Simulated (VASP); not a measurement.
Method: PBE GGA, VASP's PBE PAW potentials (set 64) (plane waves; VASP).

Input for VASP

KPOINTS:
```
Automatic
0
Gamma
9 6 1
0 0 0
```

### INCAR
```
SYSTEM = ZrN(110) slab
PREC = Normal
ENCUT = 450
EDIFF = 1E-6
NELM = 100
ALGO = Normal
LREAL = Auto
LASPH = .TRUE.
ISMEAR = 1
SIGMA = 0.1
GGA = PE
LMAXMIX = 4
LWAVE = .FALSE.
LCHARG = .FALSE.
NELMIN = 4
LDIPOL = .TRUE.
IDIPOL = 3
DIPOL = 0.5 0.5 0.5
LVHAR = .TRUE.
LORBIT = 11
```

File POSCAR:
```
ZrN(110) slab
1
    3.2496309098     0.0000000000     0.0000000000
    0.0000000000     4.5956721874     0.0000000000
    0.0000000000     0.0000000000    31.2994826738
Zr N
10 10
Direct
  0.0000000000   0.0000000000   0.2709957454
  0.5000000000   0.5000000000   0.3156255112
  0.0000000000   0.0000000000   0.3695265696
  0.5000000000   0.5000000000   0.4226629954
  0.0000000000   0.0000000000   0.4747606480
  0.5000000000   0.5000000000   0.5252393520
  0.0000000000   0.0000000000   0.5773370046
  0.5000000000   0.5000000000   0.6304734304
  0.0000000000   0.0000000000   0.6843744888
  0.5000000000   0.5000000000   0.7290042546
  0.5000000000   0.0000000000   0.3173555905
  0.0000000000   0.5000000000   0.2691605377
  0.5000000000   0.0000000000   0.4220200927
  0.0000000000   0.5000000000   0.3706193072
  0.5000000000   0.0000000000   0.5265433080
  0.0000000000   0.5000000000   0.4734566920
  0.5000000000   0.0000000000   0.6293806928
  0.0000000000   0.5000000000   0.5779799073
  0.5000000000   0.0000000000   0.7308394623
  0.0000000000   0.5000000000   0.6826444095
```

POTCAR, in this order: Zr_sv N (PBE.64 set). Program: vasp_std. Read from the step before: WAVECAR.

### Question
Estimate the energy per atom (σ→0), band gap (on the k-mesh).

### Answer

```
Property                                                    Result
------------------------  ----------------------------------------
energy per atom (σ→0)                               -9.948 eV/atom
band gap (on the k-mesh)  none (metal, semimetal or under 0.01 eV)
```

OSZICAR:
```
       N       E                     dE             d eps       ncg     rms          rms(c)
DAV:   1    -0.198960825864E+03   -0.19896E+03   -0.34211E-05  5160   0.255E-02    0.949E-03
DAV:   2    -0.198960825201E+03    0.66314E-06   -0.60354E-05  4786   0.359E-02    0.796E-03
DAV:   3    -0.198960823330E+03    0.18707E-05   -0.42064E-05  4384   0.262E-02    0.502E-03
DAV:   4    -0.198960821048E+03    0.22824E-05   -0.98547E-06  3808   0.151E-02    0.130E-03
DAV:   5    -0.198960821043E+03    0.49768E-08   -0.47319E-07  2752   0.287E-03
   1 F= -.19896082E+03 E0= -.19896172E+03  d E =0.268521E-02
```

The cell is a thin slab with vacuum, built from ZrN (rock salt): (110) face.
